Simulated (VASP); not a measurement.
These are SCAN meta-GGA, VASP's PBE PAW potentials (set 64) (plane waves; VASP 6.6.1) values and carry that method's errors.

VASP ran on this input.

**INCAR**
```
SYSTEM = YN
PREC = Accurate
ENCUT = 520
EDIFF = 1E-6
NELM = 100
ALGO = Normal
LREAL = .FALSE.
LASPH = .TRUE.
ISMEAR = 0
SIGMA = 0.05
METAGGA = SCAN
LMIXTAU = .TRUE.
LMAXMIX = 4
LWAVE = .FALSE.
LCHARG = .FALSE.
IBRION = 2
ISIF = 3
NSW = 60
EDIFFG = -0.01
```

### KPOINTS
```
Automatic mesh
0
Gamma
8 8 8
0 0 0
```

### POSCAR
```
YN
1.0
  0.0000000000   2.4400000000   2.4400000000
  2.4400000000   0.0000000000   2.4400000000
  2.4400000000   2.4400000000   0.0000000000
Y N
1 1
Cart
  0.0000000000   0.0000000000   0.0000000000
  2.4400000000   2.4400000000   2.4400000000
```

POTCAR, in this order: Y_sv N (PBE.64 set). Program: vasp_std.

The run wrote:

File OSZICAR:
```
       N       E                     dE             d eps       ncg     rms          rms(c)
DAV:   1     0.318814436424E+02    0.31881E+02   -0.90412E+03   704   0.138E+03
DAV:   2    -0.458261175220E+02   -0.77708E+02   -0.70845E+02   844   0.266E+02
DAV:   3    -0.494216896384E+02   -0.35956E+01   -0.35633E+01   908   0.511E+01
DAV:   4    -0.495758361054E+02   -0.15415E+00   -0.15406E+00   912   0.102E+01
DAV:   5    -0.495791470757E+02   -0.33110E-02   -0.33108E-02   868   0.120E+00    0.338E+01
DAV:   6    -0.402116251907E+02    0.93675E+01   -0.16265E+01   852   0.349E+01    0.331E+01
DAV:   7    -0.411192152653E+02   -0.90759E+00   -0.16431E+00   848   0.117E+01    0.215E+01
DAV:   8    -0.412163137105E+02   -0.97098E-01   -0.12170E+00   888   0.115E+01    0.245E+00
DAV:   9    -0.408687144664E+02    0.34760E+00   -0.11211E+00   892   0.104E+01    0.265E+00
DAV:  10    -0.411957737557E+02   -0.32706E+00   -0.17444E-01   804   0.479E+00    0.499E-01
DAV:  11    -0.411885713626E+02    0.72024E-02   -0.68662E-03   872   0.880E-01    0.384E-01
DAV:  12    -0.411659310696E+02    0.22640E-01   -0.10483E-02   760   0.125E+00    0.586E-01
DAV:  13    -0.411837559471E+02   -0.17825E-01   -0.15103E-02   724   0.129E+00    0.154E-01
DAV:  14    -0.411879549331E+02   -0.41990E-02   -0.76716E-03   824   0.940E-01    0.229E-01
DAV:  15    -0.411881731167E+02   -0.21818E-03   -0.22644E-04   980   0.143E-01    0.158E-01
DAV:  16    -0.411881980085E+02   -0.24892E-04   -0.25066E-05  1000   0.462E-02    0.133E-01
DAV:  17    -0.411878862332E+02    0.31178E-03   -0.11202E-04   704   0.141E-01    0.467E-02
DAV:  18    -0.411882323632E+02   -0.34613E-03   -0.25351E-04   704   0.246E-01    0.185E-02
DAV:  19    -0.411882962375E+02   -0.63874E-04   -0.28054E-05   720   0.853E-02    0.136E-02
DAV:  20    -0.411883317102E+02   -0.35473E-04   -0.39550E-06   804   0.311E-02    0.720E-03
DAV:  21    -0.411883607591E+02   -0.29049E-04   -0.12431E-06   604   0.158E-02    0.491E-03
DAV:  22    -0.411883571731E+02    0.35861E-05   -0.25168E-07   380   0.680E-03    0.282E-03
DAV:  23    -0.411883641144E+02   -0.69413E-05   -0.24077E-07   380   0.434E-03    0.115E-03
DAV:  24    -0.411883622988E+02    0.18156E-05   -0.16386E-07   376   0.517E-03    0.113E-03
DAV:  25    -0.411883626924E+02   -0.39365E-06   -0.26926E-08   368   0.146E-03
   1 F= -.41188363E+02 E0= -.41188363E+02  d E =-.411884E+02
       N       E                     dE             d eps       ncg     rms          rms(c)
DAV:   1    -0.412065302828E+02   -0.18168E-01   -0.42216E-01   840   0.594E+00    0.153E+00
DAV:   2    -0.411898082565E+02    0.16722E-01   -0.46085E-02   844   0.200E+00    0.555E-01
DAV:   3    -0.411874065202E+02    0.24017E-02   -0.18927E-02  1048   0.975E-01    0.735E-01
DAV:   4    -0.411860557392E+02    0.13508E-02   -0.15258E-03   800   0.392E-01    0.521E-01
DAV:   5    -0.411870894790E+02   -0.10337E-02   -0.42972E-03  1100   0.454E-01    0.122E-01
DAV:   6    -0.411868254235E+02    0.26406E-03   -0.47777E-04  1128   0.213E-01    0.652E-02
DAV:   7    -0.411864433437E+02    0.38208E-03   -0.95836E-05   936   0.969E-02    0.480E-02
DAV:   8    -0.411862799970E+02    0.16335E-03   -0.12764E-04   944   0.151E-01    0.190E-02
DAV:   9    -0.411862300834E+02    0.49914E-04   -0.15721E-05   952   0.394E-02    0.718E-03
DAV:  10    -0.411861997158E+02    0.30368E-04   -0.28302E-06   696   0.267E-02    0.151E-03
DAV:  11    -0.411862141069E+02   -0.14391E-04   -0.62129E-07   492   0.113E-02    0.554E-04
DAV:  12    -0.411862107498E+02    0.33571E-05   -0.12083E-07   364   0.354E-03    0.278E-04
DAV:  13    -0.411862111417E+02   -0.39191E-06   -0.37707E-08   360   0.179E-03
   2 F= -.41186211E+02 E0= -.41186211E+02  d E =0.215155E-02
       N       E                     dE             d eps       ncg     rms          rms(c)
DAV:   1    -0.411934808140E+02   -0.72701E-02   -0.13506E-01   852   0.336E+00    0.872E-01
DAV:   2    -0.411891912932E+02    0.42895E-02   -0.14192E-02   828   0.112E+00    0.306E-01
DAV:   3    -0.411881135568E+02    0.10777E-02   -0.57157E-03  1052   0.543E-01    0.404E-01
DAV:   4    -0.411880643225E+02    0.49234E-04   -0.48411E-04   804   0.221E-01    0.287E-01
DAV:   5    -0.411879214821E+02    0.14284E-03   -0.14107E-03  1088   0.255E-01    0.684E-02
DAV:   6    -0.411880632058E+02   -0.14172E-03   -0.19517E-04  1104   0.131E-01    0.331E-02
DAV:   7    -0.411882005927E+02   -0.13739E-03   -0.33409E-05   892   0.599E-02    0.221E-02
DAV:   8    -0.411882752699E+02   -0.74677E-04   -0.23154E-05   944   0.634E-02    0.108E-02
DAV:   9    -0.411883220687E+02   -0.46799E-04   -0.41665E-06   928   0.201E-02    0.326E-03
DAV:  10    -0.411883341812E+02   -0.12113E-04   -0.38781E-07   424   0.951E-03    0.106E-03
DAV:  11    -0.411883352302E+02   -0.10489E-05   -0.16333E-07   356   0.407E-03    0.436E-04
DAV:  12    -0.411883383964E+02   -0.31662E-05   -0.82891E-08   360   0.333E-03    0.213E-04
DAV:  13    -0.411883372800E+02    0.11164E-05   -0.21774E-08   352   0.984E-04    0.206E-04
DAV:  14    -0.411883360930E+02    0.11870E-05   -0.79694E-09   360   0.738E-04    0.931E-05
DAV:  15    -0.411883358201E+02    0.27296E-06   -0.13822E-09   356   0.244E-04
   3 F= -.41188336E+02 E0= -.41188336E+02  d E =0.268724E-04
```

File OUTCAR:
```
------------------------ aborting loop because EDIFF is reached ----------------------------------------
  FORCE on cell =-STRESS in cart. coord.  units (eV):
  Direction    XX          YY          ZZ          XY          YZ          ZX
  --------------------------------------------------------------------------------------
  Total       -0.0016922     -0.0016922     -0.0016922      0.0000000      0.0000000      0.0000000
  in kB       -0.0926898     -0.0926898     -0.0926898      0.0000000      0.0000000      0.0000000
  external PRESSURE =      -0.0926898 kB  Pullay stress =       0.0000000 kB
  volume of cell :       29.25
      direct lattice vectors                 reciprocal lattice vectors
    -0.000000000  2.445505016  2.445505016    -0.204456747  0.204456747  0.204456747
     2.445505016  0.000000000  2.445505016     0.204456747 -0.204456747  0.204456747
     2.445505016  2.445505016 -0.000000000     0.204456747  0.204456747 -0.204456747
 POSITION                                       TOTAL-FORCE (eV/Angst)
 -----------------------------------------------------------------------------------
      0.00000      0.00000     -0.00000         0.000000      0.000000      0.000000
      2.44551      2.44551      2.44551        -0.000000     -0.000000     -0.000000
 -----------------------------------------------------------------------------------
    total drift:                                0.000000      0.000000      0.000000
  FREE ENERGIE OF THE ION-ELECTRON SYSTEM (eV)
  ---------------------------------------------------
  free  energy   TOTEN  =       -41.1883358201 eV

  energy  without entropy=      -41.1883358201  energy(sigma->0) =      -41.18833582

 reached required accuracy - stopping structural energy minimisation
```
(Selected blocks of OUTCAR.)

CONTCAR:
```
YN
   1.00000000000000
    -0.0000000000000000    2.4455050156739557    2.4455050156739557
     2.4455050156739557    0.0000000000000000    2.4455050156739557
     2.4455050156739557    2.4455050156739557   -0.0000000000000000
  Y               N
     1     1
Direct
     0.0000000000000000    0.0000000000000000    0.0000000000000000
     0.5000000000000000    0.5000000000000000    0.5000000000000000
```

The compound is YN in the rock salt structure. This run relaxes it. Symmetry was kept, so distortions that lower it aren't found.
